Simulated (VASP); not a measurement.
Input:

```xyz
12
Lattice="5.1344 0.0000 -0.0073 0.0000 5.2112 0.0000 -0.8780 0.0000 5.2322" Properties=species:S:1:pos:R:3 pbc="T T T"
Zr     3.0182     4.9870     4.1300
Zr     1.2382     0.2242     1.0949
Zr     0.7992     2.3814     3.7109
Zr     3.4572     2.8298     1.5139
O     -0.3870     0.8656     4.4134
O      4.6434     4.3456     0.8115
O      4.2044     3.4712     3.4275
O      0.0520     1.7400     1.7973
O      2.8106     1.3410     0.1057
O      1.4458     3.8702     5.1191
O      1.8848     3.9466     2.5030
O      2.3716     1.2646     2.7218
```

Method: PBEsol GGA, VASP's PBE PAW potentials (set 64) (plane waves; VASP). Run with 520 eV cut-off, 5×5×5 Γ-centred mesh, tetrahedra with Blöchl corrections, potentials Zr_sv O.

The cores are frozen, which limits the accuracy of field gradients.

Q: Give the principal components of the electric field gradient (V/Å²) and the asymmetry η at each nucleus.

A: 
| atom | Vxx | Vyy | Vzz | η |
|---|---|---|---|---|
| Zr1 | -29.9 | -25.5 | 55.4 | 0.08 |
| Zr2 | -29.9 | -25.5 | 55.4 | 0.08 |
| Zr3 | -29.9 | -25.5 | 55.4 | 0.08 |
| Zr4 | -29.9 | -25.5 | 55.4 | 0.08 |
| O5 | -6.4 | -1.9 | 8.2 | 0.55 |
| O6 | -6.4 | -1.9 | 8.2 | 0.55 |
| O7 | -6.4 | -1.9 | 8.2 | 0.55 |
| O8 | -6.4 | -1.9 | 8.2 | 0.55 |
| O9 | -9.6 | -2.4 | 11.9 | 0.60 |
| O10 | -9.6 | -2.4 | 11.9 | 0.60 |
| O11 | -9.6 | -2.4 | 11.9 | 0.60 |
| O12 | -9.6 | -2.4 | 11.9 | 0.60 |

The structure comes from a computed database's ZrO2 entry (monoclinic, P2_1/c). It was relaxed first.
